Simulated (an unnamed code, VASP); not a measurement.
# Zr7Ti16N16O14 (amorphous ZrO2 against TiN(100), 7.6 A): VASP beside the unnamed code, part 2 of 2

Aim: how closely do two programs agree when they are given the same cell, functional and k mesh? Of the first pair: The structure shown is the start of the unnamed-code relaxation below; VASP solves that cell, so the two are compared at the walk's first step.

VASP 6.6.1 and the unnamed code.

So far: The starting structure; the unnamed code: relaxation, PBE.

**3. VASP: single point, PBE, start cell, pair 1**

Level of this step: PBE, no spin polarisation; plane waves and PAW (Ti_sv, N, Zr_sv, O) (VASP).

The same cell, functional, mesh and smearing now go to VASP, with its own data sets.

Lines of VASP's logs that name or quote its potential files are left out.

INCAR reads:

```
SYSTEM = Zr7Ti16N16O14
PREC = Accurate
ENCUT = 520
EDIFF = 1E-06
NELM = 120
ISMEAR = -1
SIGMA = 0.1
LREAL = Auto
ALGO = Normal
GGA = PE
NBANDS = 520
LASPH = .TRUE.
LORBIT = 11
LWAVE = .FALSE.
LCHARG = .FALSE.
ISIF = 2
GGA_COMPAT = .FALSE.
KPAR = 4
```

POSCAR reads:

```
Zr7Ti16N16O14
1.0
    8.5000000000      0.0000000000      0.0000000000
    0.0000000000      8.5000000000      0.0000000000
    0.0000000000      0.0000000000     16.2753100000
Ti N Zr O
32 32 14 28
Direct
    0.0019058824      0.0029764706      0.1824419934
    0.0009411765      0.2563058824      0.0554520928
    0.2478823529      0.0072941176      0.0529083624
    0.2510235294      0.2537058824      0.1792715469
    0.0140941176      0.9963647059      0.4362313222
    0.0018352941      0.2536000000      0.3100770431
    0.2538823529      0.9999647059      0.3105009981
    0.2421647059      0.2492941176      0.4404094300
    0.9999058824      0.5034470588      0.1796217706
    0.9984823529      0.7594352941      0.0524106760
    0.2519647059      0.5088823529      0.0528899296
    0.2483882353      0.7526823529      0.1810288099
    0.0074352941      0.4957647059      0.4651708631
    0.0026823529      0.7461647059      0.3115209480
    0.2475411765      0.4995647059      0.3108389333
    0.2480588235      0.7437058824      0.4428179863
    0.4996352941      0.0052588235      0.1834988089
    0.5005411765      0.2572117647      0.0534613473
    0.7484823529      0.0016470588      0.0640110695
    0.7505647059      0.2541647059      0.1801501784
    0.5019647059      0.9909647059      0.4392481618
    0.5012117647      0.2488000000      0.3138496287
    0.7528588235      0.9995058824      0.3146422403
    0.7618823529      0.2561764706      0.4410422904
    0.5004941176      0.4997411765      0.1836892815
    0.4991176471      0.7541294118      0.0675870383
    0.7470470588      0.5048588235      0.0517102286
    0.7520352941      0.7498941176      0.1822207995
    0.4969294118      0.4988352941      0.4376076400
    0.5025529412      0.7491411765      0.3151583595
[... 70 atom lines left out ...]
    0.0212705882      0.0116470588      0.5567820214
    0.3916588235      0.1522235294      0.6895291088
    0.0048235294      0.2908352941      0.9115218082
    0.0827294118      0.1084470588      0.7237220059
    0.9883294118      0.4516588235      0.7497921699
    0.5034823529      0.2803647059      0.9257273748
```

KPOINTS reads:

```
Automatic mesh
0
Gamma
2 2 1
0 0 0
```

Potentials, in the order of the species: Ti_sv, N, Zr_sv and O (PBE family, release 64).

On the command line:

```sh
> mpirun -np 8 vasp_std
```

Numbers of over 12 decimals in the logs are rounded to 6 here.

What it wrote:

```text
[banner, memory and clock lines left out]
running    8 mpi-ranks, on    1 nodes
[...]
|                                                                             |
|           W    W    AA    RRRRR   N    N  II  N    N   GGGG   !!!           |
|           W    W   A  A   R    R  NN   N  II  NN   N  G    G  !!!           |
|           W    W  A    A  R    R  N N  N  II  N N  N  G       !!!           |
|           W WW W  AAAAAA  RRRRR   N  N N  II  N  N N  G  GGG   !            |
|           WW  WW  A    A  R   R   N   NN  II  N   NN  G    G                |
|           W    W  A    A  R    R  N    N  II  N    N   GGGG   !!!           |
|                                                                             |
|     For optimal performance we recommend to set                             |
|       NCORE = 2 up to number-of-cores-per-socket                            |
|     NCORE specifies how many cores store one orbital (NPAR=cpu/NCORE).      |
|     This setting can greatly improve the performance of VASP for DFT.       |
|     The default, NCORE=1 might be grossly inefficient on modern             |
|     multi-core architectures or massively parallel machines. Do your        |
|     Unfortunately you need to use the default for GW and RPA                |
|     calculations (for HF NCORE is supported but not extensively tested      |
|     yet).                                                                   |
|                                                                             |

 LDA part: xc-table for (Slater+PW92), standard interpolation
 POSCAR, INCAR and KPOINTS ok, starting setup
[...]
entering main loop
       N       E                     dE             d eps       ncg     rms          rms(c)
DAV:   1     0.146602013096E+05    0.14660E+05   -0.42041E+05  4160   0.199E+03
DAV:   2     0.197248617338E+04   -0.12688E+05   -0.12188E+05  4160   0.644E+02
DAV:   3    -0.903367484661E+03   -0.28759E+04   -0.27502E+04  5216   0.268E+02
DAV:   4    -0.124195021994E+04   -0.33858E+03   -0.33539E+03  5952   0.919E+01
[...]
DAV:  24    -0.101526391057E+04   -0.34536E-05   -0.41846E-05  6080   0.186E-02    0.152E-02
DAV:  25    -0.101526391097E+04   -0.40060E-06   -0.17962E-05  5408   0.135E-02    0.830E-03
DAV:  26    -0.101526391150E+04   -0.53168E-06   -0.82318E-06  5048   0.774E-03
   1 F= -.10152639E+04 E0= -.10146913E+04  d E =-.114514E+01
```

Hardware: 8 MPI ranks of Intel Xeon 6975P-C (Granite Rapids), shared host.

From OUTCAR (step 3):

```text
  FREE ENERGIE OF THE ION-ELECTRON SYSTEM (eV)
  ---------------------------------------------------
  free  energy   TOTEN  =     -1015.2639115001 eV

  energy  without entropy=    -1014.1187737448  energy(sigma->0) =    -1014.69134262

[... 2 further parts left out ...]
[key lines of the parts left out:]
E-fermi :   9.4644
```

This run has no spin polarisation, so a moment on Ti, if there is one, isn't seen.

**4. Differences**

Known differences besides the potentials themselves: the cutoff is 420 eV in the unnamed code and 520 eV in VASP (PREC = Accurate, projectors in real space). Total energies have different zeros and are not compared.

Forces on 9 of the 106 atoms, those with the largest forces and the largest differences (eV/Å; atoms numbered as in POSCAR):

| atom | unnamed code x, y, z | VASP x, y, z |
| --- | --- | --- |
| Ti10 | -0.216, 0.032, 0.252 | -0.200, 0.038, 0.293 |
| Zr68 | -0.051, -0.403, 0.347 | -0.046, -0.365, 0.369 |
| Zr69 | 0.753, -0.360, 0.746 | 0.750, -0.356, 0.765 |
| Zr70 | 0.035, 0.240, -0.907 | 0.038, 0.248, -0.910 |
| Zr75 | -0.117, 0.039, 1.211 | -0.124, 0.043, 1.203 |
| O90 | 0.248, 0.201, 0.887 | 0.238, 0.202, 0.916 |
| O94 | 0.128, -0.106, -0.975 | 0.124, -0.117, -0.999 |
| O96 | 0.106, -0.289, -1.008 | 0.105, -0.271, -1.048 |
| O106 | -0.148, -0.081, -0.842 | -0.134, -0.077, -0.864 |

The forces differ by 11 meV/Å r.m.s., which is 4.2 % of the r.m.s. force of 0.256 eV/Å (both taken over all components).

**5. The unnamed code: relaxation, PBE**

This run makes the geometry at which the two programs are then compared. The cell compared in this pair holds 1187.16 Å³, against 1175.89 Å³ for the pair before.

The structure compared here is the end of the unnamed-code relaxation.

This is the run of step 2 again, met here at its other cell.

**6. VASP: single point, PBE, cell relaxed in part, pair 2**

The same cell, functional, mesh and smearing now go to VASP, with its own data sets.

Changes to INCAR since step 3:

```diff
@@ -2,3 +2,3 @@
 PREC = Accurate
-ENCUT = 520
+ENCUT = 600
 EDIFF = 1E-06
```

POSCAR reads:

```
Zr7Ti16N16O14
1.0
    8.5000000000      0.0000000000      0.0000000000
    0.0000000000      8.5000000000      0.0000000000
    0.0000000000      0.0000000000     16.4313100000
Ti N Zr O
32 32 14 28
Direct
    0.0011500000      0.0033100000      0.1841600000
    0.0024700000      0.2546200000      0.0556200000
    0.2470100000      0.9997600000      0.0570700000
    0.2509600000      0.2536800000      0.1786300000
    0.0110500000      0.9975500000      0.4341900000
    0.9981600000      0.2504800000      0.3078700000
    0.2511700000      0.9996400000      0.3072200000
    0.2380900000      0.2511700000      0.4340900000
    0.0013400000      0.5035300000      0.1829600000
    0.9963200000      0.7584800000      0.0523900000
    0.2528900000      0.5102000000      0.0533800000
    0.2492700000      0.7519400000      0.1818400000
    0.0051200000      0.5000800000      0.4339200000
    0.0009300000      0.7512400000      0.3075700000
    0.2513500000      0.5017100000      0.3076000000
    0.2440600000      0.7457600000      0.4414500000
    0.4989600000      0.0057300000      0.1853600000
    0.4993300000      0.2523300000      0.0524700000
    0.7496500000      0.0014000000      0.0635400000
    0.7489600000      0.2542700000      0.1796100000
    0.4928100000      0.9914500000      0.4377300000
    0.5019400000      0.2509100000      0.3133100000
    0.7516800000      0.0008700000      0.3115800000
    0.7618900000      0.2616200000      0.4401800000
    0.4993700000      0.4980100000      0.1852000000
    0.5006300000      0.7524100000      0.0663900000
    0.7481600000      0.5044500000      0.0537300000
    0.7514600000      0.7500700000      0.1825700000
    0.4910700000      0.5037500000      0.4376200000
    0.5017200000      0.7488000000      0.3110900000
[... 70 atom lines left out ...]
    0.0106100000      0.0006900000      0.5571300000
    0.4803700000      0.2211900000      0.6998400000
    0.0066600000      0.2866700000      0.9166900000
    0.0939900000      0.0967400000      0.7325100000
    0.9650500000      0.4487100000      0.7620100000
    0.4995700000      0.2600900000      0.9202100000
```

KPOINTS is that of step 3.

On the command line:

```sh
> mpirun -np 8 vasp_std
```

What it wrote:

```text
[banner, memory and clock lines left out]
running    8 mpi-ranks, on    1 nodes
[...]
[... a notice as in an earlier step ...]

 LDA part: xc-table for (Slater+PW92), standard interpolation
 POSCAR, INCAR and KPOINTS ok, starting setup
[...]
entering main loop
       N       E                     dE             d eps       ncg     rms          rms(c)
DAV:   1     0.155327375993E+05    0.15533E+05   -0.45735E+05  4160   0.219E+03
DAV:   2     0.219182536743E+04   -0.13341E+05   -0.12838E+05  4160   0.685E+02
DAV:   3    -0.868292165246E+03   -0.30601E+04   -0.29138E+04  5232   0.283E+02
DAV:   4    -0.123909559530E+04   -0.37080E+03   -0.36758E+03  5976   0.982E+01
[...]
DAV:  24    -0.101667357328E+04    0.66310E-06   -0.58583E-05  5720   0.246E-02    0.124E-02
DAV:  25    -0.101667357558E+04   -0.22991E-05   -0.18990E-05  5792   0.128E-02    0.799E-03
DAV:  26    -0.101667357592E+04   -0.34337E-06   -0.75779E-06  4696   0.886E-03
   1 F= -.10166736E+04 E0= -.10161780E+04  d E =-.991185E+00
```

OUTCAR, selected parts (step 6):

```text
  Total      -11.8455442    -30.5324922      1.4677890     -0.8471147     10.1926732     -2.4458742
[...]
4.25026      0.02287      0.89994        -0.001188     -0.009258     -0.026518
      4.25238      2.14455      2.97785         0.002828     -0.000580     -0.000280
      6.42583      8.48785      7.24917        -0.003240      0.004548      0.028112
      6.37933      2.13486      5.12673        -0.002435     -0.002742     -0.004159
      4.26003      0.00272      5.14382         0.002296     -0.002499     -0.001420
      4.21881      2.11327      7.27776         0.012878     -0.005369     -0.016236
      6.38010      4.26751      2.96947        -0.002953     -0.001822     -0.003705
      6.30683      6.43509      0.75321        -0.010988     -0.000670     -0.025831
      4.25510      4.27524      0.92952         0.000480      0.008690     -0.023470
      4.25263      6.39149      3.03470         0.001461      0.000114     -0.001600
      6.39336      4.24201      7.22255        -0.004691     -0.004904      0.009517
      6.38979      6.37109      5.14119         0.000577      0.002583     -0.010305
      4.24864      4.24838      5.13396         0.002704      0.001594     -0.000813
      4.28205      6.35809      7.31111         0.002416     -0.000090      0.000005
[...]
-----------------------------------------------------------------------------------
    total drift:                               -0.009757      0.016158      0.009867

  FREE ENERGIE OF THE ION-ELECTRON SYSTEM (eV)
  ---------------------------------------------------
  free  energy   TOTEN  =     -1016.6735759250 eV

  energy  without entropy=    -1015.6823910634  energy(sigma->0) =    -1016.17798349

[... 1 part as in an earlier step ...]

[... 1 further part left out ...]
[key lines of the parts left out:]
E-fermi :   9.2086
```

The run ends at a pressure of -1.84 GPa, with forces up to 0.095 eV/Å.

**7. Differences**

What differs besides the data sets and the points named for the pairs above, as far as they apply: the cutoff is 420 eV in the unnamed code and 600 eV in VASP (PREC = Accurate, projectors in real space). Total energies have different zeros and are not compared.

Compared:

| quantity | unnamed code | VASP | difference |
| --- | --- | --- | --- |
| pressure (GPa) | -2.04 | -1.84 | -0.20 |

The largest component of a force difference here is 61 meV/Å.

**8. Outcome**

```json
{
 "r.m.s. force difference (single point, PBE, start cell, pair 1)": "4.2 % of the r.m.s. force",
 "difference in pressure (single point, PBE, cell relaxed in part, pair 2)": "-0.20 GPa",
 "r.m.s. force difference (single point, PBE, cell relaxed in part, pair 2)": "12 meV/Å"
}
```

**Reading.** The r.m.s. force difference is 4.2 % of the r.m.s. force (single point, PBE, start cell, pair 1), beyond the 3 % picked in this series as the mark of a large difference. How closely two codes agree says nothing of how well the functional describes the real material.

[Lines on the potential files, build, host, timing and source positions are cut from VASP's logs without a mark.]

[Logs are printed without paths, hosts, clocks, repeated set-up lines and the standing remarks that a program may print on its own settings, such as how far it seeks lower states.]

[Hosts, paths, dates, database ids (printed as entryN), source tags and the programs' standing remarks are cut or masked in the printed files.]

[VASP runs that did not converge can be left out without a line of their own.]
